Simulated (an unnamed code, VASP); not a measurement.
**CsRbF2 in two plane-wave programs**

Wanted: the spread between two codes on one cell, functional and k mesh. Of the first pair: The structure shown is frame 34 of the unnamed code's trajectory.

Calculated with the unnamed code; plane waves, with VASP 6.6.1 beside it; RPBE.

### 1. The structure

The cell holds 72 atoms: 18 Rb, 18 Cs and 36 F. Its edges and angles: a = 13.496 Å, b = 13.496 Å, c = 13.496 Å, α = 90.0°, β = 90.0°, γ = 90.0°.

### 2. The unnamed code: dynamics, RPBE

The unnamed code runs on its default PAW (the set named soft_2) files.

One frame of this run of dynamics is then solved in both programs, so the motion causes no difference.

Input file input.yaml:

```yaml
crystal:
  lattice:
    - [13.4964, 0.0, 0.0]
    - [0.0, 13.4964, 0.0]
    - [0.0, 0.0, 13.4964]
  atoms:
    - { symbol: Rb, position: [0.65239, 0.73282, 0.22806] }
    - { symbol: Rb, position: [0.53567, 0.28138, 0.98707] }
    - { symbol: Rb, position: [0.25321, 0.08979, 0.06179] }
    - { symbol: Rb, position: [0.08196, 0.07478, 0.2921] }
    - { symbol: Rb, position: [0.70531, 0.08222, 0.24655] }
    - { symbol: Rb, position: [0.35522, 0.87945, 0.31533] }
    - { symbol: Rb, position: [0.56019, 0.42134, 0.44472] }
    - { symbol: Rb, position: [0.43118, 0.56061, 0.30611] }
    - { symbol: Rb, position: [0.18551, 0.49584, 0.91767] }
    - { symbol: Rb, position: [0.8728, 0.78228, 0.68067] }
    - { symbol: Rb, position: [0.21975, 0.71295, 0.13473] }
    - { symbol: Rb, position: [0.17152, 0.98241, 0.5935] }
    - { symbol: Rb, position: [0.06185, 0.7489, 0.88086] }
    - { symbol: Rb, position: [0.35897, 0.8977, 0.78515] }
    - { symbol: Rb, position: [0.94954, 0.28083, 0.04967] }
    - { symbol: Rb, position: [0.22354, 0.2576, 0.49005] }
    - { symbol: Rb, position: [0.20281, 0.23773, 0.8148] }
    - { symbol: Rb, position: [0.98792, 0.05871, 0.76421] }
    - { symbol: Cs, position: [0.23784, 0.63151, 0.52517] }
    - { symbol: Cs, position: [0.68788, 0.47622, 0.16598] }
    - { symbol: Cs, position: [0.79767, 0.35159, 0.768] }
    - { symbol: Cs, position: [0.8553, 0.7703, 0.07254] }
    - { symbol: Cs, position: [0.46685, 0.91836, 0.00188] }
    - { symbol: Cs, position: [0.80254, 0.57876, 0.47032] }
    - { symbol: Cs, position: [0.30554, 0.29353, 0.19915] }
    - { symbol: Cs, position: [0.40851, 0.4197, 0.66934] }
    - { symbol: Cs, position: [0.05008, 0.45935, 0.67471] }
    - { symbol: Cs, position: [0.01971, 0.59185, 0.26394] }
    - { symbol: Cs, position: [0.56331, 0.16791, 0.7102] }
    - { symbol: Cs, position: [0.4639, 0.58817, 0.00318] }
    - { symbol: Cs, position: [0.44855, 0.13941, 0.3426] }
    - { symbol: Cs, position: [0.7992, 0.89888, 0.46222] }
    - { symbol: Cs, position: [0.82619, 0.21734, 0.51339] }
    - { symbol: Cs, position: [0.8573, 0.5422, 0.96277] }
    - { symbol: Cs, position: [0.74767, 0.0251, 0.90008] }
    - { symbol: Cs, position: [0.49716, 0.78842, 0.52245] }
    - { symbol: F, position: [0.34183, 0.2306, 0.67259] }
    - { symbol: F, position: [0.16534, 0.01096, 0.83727] }
    - { symbol: F, position: [0.22935, 0.64253, 0.32136] }
    - { symbol: F, position: [0.98478, 0.93479, 0.56083] }
    - { symbol: F, position: [0.4415, 0.7238, 0.17197] }
    - { symbol: F, position: [0.58245, 0.35073, 0.79638] }
    - { symbol: F, position: [0.68112, 0.63067, 0.02047] }
    - { symbol: F, position: [0.93816, 0.61843, 0.77949] }
    - { symbol: F, position: [0.28547, 0.70292, 0.93111] }
    - { symbol: F, position: [0.70545, 0.74568, 0.56341] }
    - { symbol: F, position: [0.11833, 0.23489, 0.16037] }
    - { symbol: F, position: [0.85913, 0.71654, 0.29774] }
    - { symbol: F, position: [0.23014, 0.49769, 0.71805] }
    - { symbol: F, position: [0.44175, 0.11626, 0.13613] }
    - { symbol: F, position: [0.52183, 0.02152, 0.84653] }
    - { symbol: F, position: [0.01243, 0.53843, 0.4839] }
    - { symbol: F, position: [0.43134, 0.57427, 0.51201] }
    - { symbol: F, position: [0.86446, 0.07297, 0.37427] }
    - { symbol: F, position: [0.25565, 0.06607, 0.42927] }
    - { symbol: F, position: [0.56178, 0.89571, 0.34733] }
    - { symbol: F, position: [0.31114, 0.3259, 0.96327] }
    - { symbol: F, position: [0.05338, 0.61, 0.04449] }
    - { symbol: F, position: [0.31798, 0.83294, 0.59814] }
    - { symbol: F, position: [0.89566, 0.879, 0.90762] }
    - { symbol: F, position: [0.71441, 0.93079, 0.09476] }
    - { symbol: F, position: [0.377, 0.33578, 0.38516] }
    - { symbol: F, position: [0.05191, 0.24536, 0.66638] }
    - { symbol: F, position: [0.74997, 0.22233, 0.98445] }
    - { symbol: F, position: [0.46733, 0.42267, 0.14834] }
    - { symbol: F, position: [0.99756, 0.36414, 0.86524] }
    - { symbol: F, position: [0.60843, 0.23187, 0.43559] }
    - { symbol: F, position: [0.79925, 0.10546, 0.71557] }
    - { symbol: F, position: [0.88449, 0.43113, 0.15787] }
    - { symbol: F, position: [0.63055, 0.56013, 0.33129] }
    - { symbol: F, position: [0.74754, 0.40585, 0.57114] }
    - { symbol: F, position: [0.22281, 0.92993, 0.18732] }
kpoints:
  mp_grid: { grid: [1, 1, 1] }
hamiltonian:
  xc: rpbe
scf:
  occupations: { method: fixed }
output:
  forces: true
  stress: true
md:
  timestep: 1.0
  n_steps: 103
  ensemble: nve
  temperature: 300
  initial_velocities: maxwell_boltzmann
  seed: 1331
```

Command:

```sh
> dft run input.yaml --threads 4 --pin off --max-ram 8192MiB --backend cpu --events-out ev --progress --plain --runs-dir out
```

Numbers of over 12 decimals in the logs are rounded to 6 here.

Output:

```text
Warning: md: disabling space-group detection — thermal motion breaks the input geometry's symmetry, so no spatial operation reduces the k-mesh or symmetrises the density; time reversal is kept, so that k and −k are solved as one point where they differ and the mesh holds both, and exact exchange and, on two spinor components, a DFT+U term hold to it where the run has them: on two components no moment then forms, and  [...]
Warning: output.stress: scf.convergence.dr2_threshold = 7.2e-8 eV (the default of an md: trajectory) is looser than the 7.2e-9 eV advised for a printed stress (1e-10 eV for each atom of the cell: 72). What an SCF threshold leaves in a stress goes as its square root, and in the free energy as the threshold itself, and one threshold admits the most on a small cell: [figures from the program's tests cut] Set scf.converg [...]
Engine: dft, aarch64-unknown-linux-gnu
Pseudopotentials: kind: paw
Pseudopotential: Rb, paw, valence charge 9, recommended cutoff 420 eV (normal), Rb.paw
Pseudopotential: Cs, paw, valence charge 9, recommended cutoff 420 eV (normal), Cs.paw
Pseudopotential: F, paw, valence charge 7, recommended cutoff 420 eV (normal), F.paw
Functional definition: RPBE
  parameter kappa = 0.804
  parameter beta = 0.066725
  exchange = rpbe_x(kappa = kappa, mu = beta*pi^2/3)
  correlation = pbe_c(beta = beta)
Crystal: 72 atoms, lattice volume = 2458.407 Å³
Basis set: ecut = 420 eV, 47937 PW (Γ), exchange–correlation on 192×192×192 points (8 copies of the dense FFT grid, shifted against one another)
Bands: 360, of which v1, the nominal top of the filled ones, is band 288 counted from 1 (287 counted from 0)
Symmetry: 1 space group operations
k-points: 1
Non-local potential: Rb, projectors of the file, l = 0: 3, l = 1: 2, l = 2: 2
Non-local potential: Cs, projectors of the file, l = 0: 3, l = 1: 2, l = 2: 2, l = 3: 2
Non-local potential: F, projectors of the file, l = 0: 2, l = 1: 2, l = 2: 1
PAW form: soft (Blöchl's): semilocal exchange-correlation on the pseudo side does not see the compensation charge
PAW frozen core: Rb, regenerated for the run's functional, and the local potential with it (the file was generated under x = pbe(κ = 0.804, μ = 0.219515), c = pbe(β = 0.066725))
PAW frozen core: Cs, regenerated for the run's functional, and the local potential with it (the file was generated under x = pbe(κ = 0.804, μ = 0.219515), c = pbe(β = 0.066725))
PAW frozen core: F, regenerated for the run's functional, and the local potential with it (the file was generated under x = pbe(κ = 0.804, μ = 0.219515), c = pbe(β = 0.066725))
PAW one-centre angular grid: Rb, 110 points (default); XC on 64 Gauss nodes
PAW one-centre angular grid: Cs, 194 points (default); XC on 64 Gauss nodes
PAW one-centre angular grid: F, 110 points (default); XC on 64 Gauss nodes
Initial density: superposition of atomic densities (neutral atoms: chi_scale 0, normalization atom), corrected by the library's trained network
Initial wavefunctions: pseudopotential atomic-orbital guess
Functional: x = rpbe, c = pbe(β = 0.066725)
SCF iter   1: F=—  HF=-190435.252993 eV  |F-HF|=—  |Δ(HF+E_count)|=         —  Δρ=3.11e-3  dr2=2.52e-1  ethr=1.77e-3  ⟨swp⟩=6.0  Hψ=1200  notcnv=0  defer=70
preconditioner: auto → Resta (q_TF=auto, 2.142 Å⁻¹)  ε∞=3.0  [insulator: Δε(μ)=3.360 eV  Ē_g=10.990 eV  n_scr=436 (ndim 8)  ℏωp=15.6 eV  f_vac=0.270  ε∞_Penn≈3.0]
SCF iter   2: F=—  HF=-190435.223927 eV  |F-HF|=—  |Δ(HF+E_count)|=   2.91e-2  Δρ=1.86e-3  dr2=4.39e-2  ethr=4.37e-5  ⟨swp⟩=2.0  Hψ=649  notcnv=0  defer=70
SCF iter   3: F=—  HF=-190435.219440 eV  |F-HF|=—  |Δ(HF+E_count)|=   4.49e-3  Δρ=7.04e-4  dr2=1.54e-2  ethr=7.63e-6  ⟨swp⟩=2.0  Hψ=568  notcnv=0  defer=70
SCF iter   4: F=—  HF=-190435.217215 eV  |F-HF|=—  |Δ(HF+E_count)|=   2.22e-3  Δρ=1.51e-4  dr2=9.95e-4  ethr=2.68e-6  ⟨swp⟩=3.0  Hψ=516  notcnv=0  defer=70
[...]
md step    89: t =    89.00 fs  T =   509.2 K  F+E_penalty+E_count = -190437.13729970 eV  E_kin = 4.673579 eV  conserved = -190432.46372050 eV  P_inst = 0.8707 GPa  (3 SCF iters)
md step    90: t =    90.00 fs  T =   510.4 K  F+E_penalty+E_count = -190437.14811078 eV  E_kin = 4.684388 eV  conserved = -190432.46372240 eV  P_inst = 0.8680 GPa  (7 SCF iters)
md step    91: t =    91.00 fs  T =   511.7 K  F+E_penalty+E_count = -190437.15972159 eV  E_kin = 4.695999 eV  conserved = -190432.46372225 eV  P_inst = 0.8653 GPa  (2 SCF iters)
md step    92: t =    92.00 fs  T =   513.0 K  F+E_penalty+E_count = -190437.17209989 eV  E_kin = 4.708380 eV  conserved = -190432.46372014 eV  P_inst = 0.8626 GPa  (3 SCF iters)
md step    93: t =    93.00 fs  T =   514.5 K  F+E_penalty+E_count = -190437.18520618 eV  E_kin = 4.721486 eV  conserved = -190432.46371990 eV  P_inst = 0.8598 GPa  (2 SCF iters)
md step    94: t =    94.00 fs  T =   516.0 K  F+E_penalty+E_count = -190437.19899456 eV  E_kin = 4.735272 eV  conserved = -190432.46372214 eV  P_inst = 0.8570 GPa  (2 SCF iters)
md step    95: t =    95.00 fs  T =   517.5 K  F+E_penalty+E_count = -190437.21341371 eV  E_kin = 4.749687 eV  conserved = -190432.46372626 eV  P_inst = 0.8543 GPa  (3 SCF iters)
md step    96: t =    96.00 fs  T =   519.2 K  F+E_penalty+E_count = -190437.22840778 eV  E_kin = 4.764678 eV  conserved = -190432.46372970 eV  P_inst = 0.8515 GPa  (2 SCF iters)
md step    97: t =    97.00 fs  T =   520.9 K  F+E_penalty+E_count = -190437.24391739 eV  E_kin = 4.780187 eV  conserved = -190432.46373061 eV  P_inst = 0.8487 GPa  (2 SCF iters)
md step    98: t =    98.00 fs  T =   522.6 K  F+E_penalty+E_count = -190437.25988071 eV  E_kin = 4.796150 eV  conserved = -190432.46373079 eV  P_inst = 0.8459 GPa  (3 SCF iters)
md step    99: t =    99.00 fs  T =   524.4 K  F+E_penalty+E_count = -190437.27623453 eV  E_kin = 4.812501 eV  conserved = -190432.46373378 eV  P_inst = 0.8430 GPa  (2 SCF iters)
md step   100: t =   100.00 fs  T =   526.2 K  F+E_penalty+E_count = -190437.29291536 eV  E_kin = 4.829177 eV  conserved = -190432.46373828 eV  P_inst = 0.8403 GPa  (7 SCF iters)
md step   101: t =   101.00 fs  T =   528.0 K  F+E_penalty+E_count = -190437.30986010 eV  E_kin = 4.846117 eV  conserved = -190432.46374321 eV  P_inst = 0.8376 GPa  (4 SCF iters)
md step   102: t =   102.00 fs  T =   529.9 K  F+E_penalty+E_count = -190437.32700710 eV  E_kin = 4.863260 eV  conserved = -190432.46374740 eV  P_inst = 0.8348 GPa  (2 SCF iters)
[...]
md step   103: t =   103.00 fs  T =   531.8 K  F+E_penalty+E_count = -190437.34429700 eV  E_kin = 4.880546 eV  conserved = -190432.46375079 eV  P_inst = 0.8321 GPa  (7 SCF iters)
SCF converged after 7 iterations
Free energy (F): -190437.344297 eV
Harris-Foulkes:  -190437.344297 eV  (|F-HF|=5.42e-8)
Internal energy: -190437.344297 eV  (E = F + TS)
E sigma→0 (E₀):  -190437.344297 eV
Fermi energy:    1.164312 eV
--- Per-component energies (eV) ---
  E_band       = -4095.314757
  E_kinetic    = 13518.020695
  E_local      = -46765.585073  (includes V_loc(G=0)·N_el)
  E_nonlocal   = 6228.636661
  E_hartree    = 17391.539679
  E_xc         = -8461.282144
  E_vxc        = -8507.504406  (∫ρ·V_xc dr)
  E_paw        = -145852.953776  (= ΣΔE_a)
  E_vpaw       = -3352.035473  (= ΣTr[D̂ρ^β])
  E_aug_tail   = 0.074263  (compensation charges beyond the density's cutoff)
  E_ewald      = -26492.835201
  E_core_change = -2.959402  (= ΣΔE_core)
  E_smearing   = -0.000000  (= −TS)
  E_closure    = 0.000000  (closes the sum)
  Σ components = -190437.344297   (vs F -190437.344297, Δ=0.00e0)
--- Forces (eV/Å), atoms counted from 1 ---
  atom   1  Rb    -0.16629430     0.16583555     0.08243567
  atom   2  Rb    -0.23369757    -0.09575031     0.10513723
  atom   3  Rb     0.00076816    -0.53722382    -0.12482983
  atom   4  Rb     0.19698778    -0.28641007    -0.43392345
  atom   5  Rb    -0.40035218     0.70571516     0.42799755
  atom   6  Rb    -0.28040493     0.32071733    -0.11722909
  atom   7  Rb    -0.08572593     0.07368732    -0.64926977
  atom   8  Rb     0.36750765    -0.08416189     0.44263386
  atom   9  Rb    -0.37330547    -0.21351527     0.23888672
  atom  10  Rb     0.42642282     0.15710958     0.25932854
  atom  11  Rb    -0.32398085     0.38534711    -0.01527594
  atom  12  Rb     0.09643509     0.37825581    -0.26182208
  atom  13  Rb    -0.00804334     0.26007438    -0.38219457
  atom  14  Rb     0.33459092     0.02563565    -0.06635945
  atom  15  Rb     0.27430301    -0.02551239     0.32420460
  atom  16  Rb    -0.16191331    -0.27140850     0.14979742
  atom  17  Rb     0.09832701    -0.29385108    -0.34150431
  atom  18  Rb     0.17552471     0.23162870    -0.07645842
  atom  19  Cs     0.09118042     0.10732188     0.35891122
  atom  20  Cs     0.24878997    -0.06515135     0.27188602
  atom  21  Cs     0.00579843    -0.20089392     0.57509243
  atom  22  Cs     0.53457344    -0.09038883    -0.20552161
  atom  23  Cs     0.05550996     0.13703919     0.26931984
  atom  24  Cs    -0.19826394     0.34060829     0.05011431
[...]
atom  65  F     -0.31404800    -0.04893618     0.03488172
  atom  66  F      0.08504825    -0.12025257    -0.18525277
  atom  67  F     -0.09069579     0.27093514    -0.02518485
  atom  68  F      0.41780627     0.18812721     0.29171616
  atom  69  F     -0.38768084    -0.39192025    -0.30252567
  atom  70  F      0.09223726    -0.25956809    -0.15537383
  atom  71  F      0.14267433     0.22419618    -0.08834058
  atom  72  F      0.12770145    -0.19003065     0.06255138
  max |Σ_I F_I| component: 3.75e-5 eV/Å
--- Stress (GPa, compression-positive) ---
        0.636736       0.078185      -0.061298
        0.078185       0.292759       0.117014
       -0.061298       0.117014       0.921804
  P = ⅓ Tr σ = 0.6171 GPa (6.171 kbar)
--- MD trajectory: 103 steps, t = 0.0 → 103.0 fs ---
  final state: T = 531.8 K   F+E_penalty+E_count = -190437.34429700 eV   E_kin = 4.880546 eV
  conserved energy: peak-to-peak 2.628e-4 eV (3.650e-6 eV/atom) over 103.0 fs
```

The job ended after 17 min (4 threads of Arm Neoverse V2, shared host; peak memory 2.8 GiB).

In the SCF lines HF is the Harris–Foulkes energy and dr2 the Hartree energy of the density residual, in eV; the loop may stop once dr2 is under the threshold and the program's other checks hold. Hψ counts applications of the Hamiltonian.

(Part 1 of 3 ends here.)

[Lines on the potential files, build, host, timing and source positions are cut from VASP's logs without a mark.]

[Logs are printed without paths, hosts, clocks, repeated set-up lines and the standing remarks that a program may print on its own settings, such as how far it seeks lower states.]

[Hosts, paths, dates, database ids (printed as entryN), source tags and the programs' standing remarks are cut or masked in the printed files.]

[VASP runs that did not converge can be left out without a line of their own.]
